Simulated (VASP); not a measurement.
Output of a VASP run:

**OSZICAR**
```
       N       E                     dE             d eps       ncg     rms          rms(c)
DAV:   1     0.105649943183E+03    0.10565E+03   -0.62370E+03   840   0.104E+03
DAV:   2     0.317303685001E+01   -0.10248E+03   -0.10001E+03   890   0.287E+02
DAV:   3    -0.738538809329E+01   -0.10558E+02   -0.10386E+02  1050   0.105E+02
DAV:   4    -0.770147419490E+01   -0.31609E+00   -0.31568E+00   936   0.203E+01
DAV:   5    -0.771209280580E+01   -0.10619E-01   -0.10618E-01  1276   0.333E+00    0.348E+00
DAV:   6    -0.748347444473E+01    0.22862E+00   -0.23676E-01   990   0.228E+00    0.199E+00
DAV:   7    -0.742153413244E+01    0.61940E-01   -0.17477E-01   972   0.285E+00    0.108E+00
DAV:   8    -0.742230728425E+01   -0.77315E-03   -0.90084E-03   982   0.100E+00    0.416E-01
DAV:   9    -0.742299615373E+01   -0.68887E-03   -0.32753E-03  1026   0.867E-01    0.902E-02
DAV:  10    -0.742302518285E+01   -0.29029E-04   -0.41468E-04  1020   0.339E-01    0.321E-02
DAV:  11    -0.742306294178E+01   -0.37759E-04   -0.35540E-05   988   0.439E-02    0.140E-02
DAV:  12    -0.742306761210E+01   -0.46703E-05   -0.28378E-06   888   0.142E-02    0.785E-03
DAV:  13    -0.742307064220E+01   -0.30301E-05   -0.56198E-06   740   0.144E-02    0.112E-03
DAV:  14    -0.742307068741E+01   -0.45212E-07   -0.77469E-08   568   0.430E-03
   1 F= -.74230707E+01 E0= -.74146626E+01  d E =-.168162E-01  mag=    -0.0000    -0.0000     0.0000
```

### OUTCAR
```
------------------------ aborting loop because EDIFF is reached ----------------------------------------
  FORCE on cell =-STRESS in cart. coord.  units (eV):
  Direction    XX          YY          ZZ          XY          YZ          ZX
  --------------------------------------------------------------------------------------
  Total        1.3864000      1.3864000      1.3864000      0.0000000     -0.0000000      0.0000000
  in kB       30.1102958     30.1102958     30.1102958      0.0000000     -0.0000000      0.0000000
  external PRESSURE =      30.1102958 kB  Pullay stress =       0.0000000 kB
  volume of cell :       73.77
      direct lattice vectors                 reciprocal lattice vectors
     0.000000000  3.328777000  3.328777000    -0.150205316  0.150205316  0.150205316
     3.328777000  0.000000000  3.328777000     0.150205316 -0.150205316  0.150205316
     3.328777000  3.328777000  0.000000000     0.150205316  0.150205316 -0.150205316
  FREE ENERGIE OF THE ION-ELECTRON SYSTEM (eV)
  ---------------------------------------------------
  free  energy   TOTEN  =        -7.4230706874 eV

  energy  without entropy=       -7.4062544839  energy(sigma->0) =       -7.41466259

 total charge

# of ion       s       p       d       tot
------------------------------------------
    1        0.185   0.136   0.020   0.341
    2        0.185   0.136   0.020   0.341
    3        1.129   1.481   9.917  12.528
--------------------------------------------------
tot          1.499   1.753   9.958  13.210

 magnetization (x)

# of ion       s       p       d       tot
------------------------------------------
    1        0.000   0.000   0.000   0.000
    2        0.000  -0.000   0.000  -0.000
    3       -0.000   0.000  -0.000  -0.000
--------------------------------------------------
tot         -0.000   0.000  -0.000  -0.000

 magnetization (y)

# of ion       s       p       d       tot
------------------------------------------
    1        0.000   0.000   0.000   0.000
    2        0.000  -0.000   0.000  -0.000
    3       -0.000  -0.000  -0.000  -0.000
--------------------------------------------------
tot         -0.000  -0.000  -0.000  -0.000

 magnetization (z)

# of ion       s       p       d       tot
------------------------------------------
    1       -0.000   0.000   0.000  -0.000
    2       -0.000  -0.000  -0.000  -0.000
    3        0.000  -0.000  -0.000  -0.000
--------------------------------------------------
tot         -0.000  -0.000  -0.000  -0.000

 Ion:    1  E_soc:     -0.0001043

 Ion:    2  E_soc:     -0.0001043

 Ion:    3  E_soc:     -0.1168678
```
(Selected blocks of OUTCAR.)

### POSCAR
```
Mg2Sn
1
    0.0000000000     3.3287770000     3.3287770000
    3.3287770000     0.0000000000     3.3287770000
    3.3287770000     3.3287770000     0.0000000000
Mg Sn
2 1
Direct
  0.2500000000   0.2500000000   0.2500000000
  0.7500000000   0.7500000000   0.7500000000
  0.0000000000   0.0000000000   0.0000000000
```

Reconstruct the remaining input files.

One answer among several that fit: the input of the run itself, PBE GGA with spin-orbit coupling, plane waves, VASP's PBE PAW potentials (set 64).

File KPOINTS:
```
Automatic mesh
0
Gamma
6 6 6
0 0 0
```

### INCAR
```
! general
SYSTEM         =  Mg2Sn
PREC           =  Accurate
ENCUT          =  300
LREAL          =  .FALSE.   ! projection in real space or not
LASPH          =  .TRUE.

! electronic loop
EDIFF          =  1E-6
NELM           =  100
ALGO           =  Normal   ! blocked Davidson
LMAXMIX        =  4   ! l cut-off of mixed one-centre charges

! smearing
ISMEAR         =  0
SIGMA          =  0.272   ! width (eV)

! functional
GGA            =  PE   ! PBE
GGA_COMPAT     =  .FALSE.

! spin
MAGMOM         =  0.0 0.0 0.0 0.0 0.0 0.0 0.0 0.0 0.0
LSORBIT        =  .TRUE.
LNONCOLLINEAR  =  .TRUE.

! ions
ISIF           =  2   ! forces and stress, cell fixed

! output
LWAVE          =  .FALSE.
LCHARG         =  .FALSE.
LORBIT         =  11
```

POTCAR, in this order: Mg Sn_d (PBE.64 set). Program: vasp_ncl.

At this cut-off the stress carries a Pulay error, which pulls relaxed volumes low.

The structure comes from a computed database's Mg2Sn entry; how it stands against other phases isn't given here. The cell was not relaxed at this level. The run is one of a series of settings (GGA_COMPAT = .FALSE., LNONCOLLINEAR = .TRUE., LSORBIT = .TRUE., MAGMOM = 0.0 0.0 0.0 0.0 0.0 0.0 0.0 0.0 0.0, program vasp_ncl against the base run), some of them coarse on purpose.
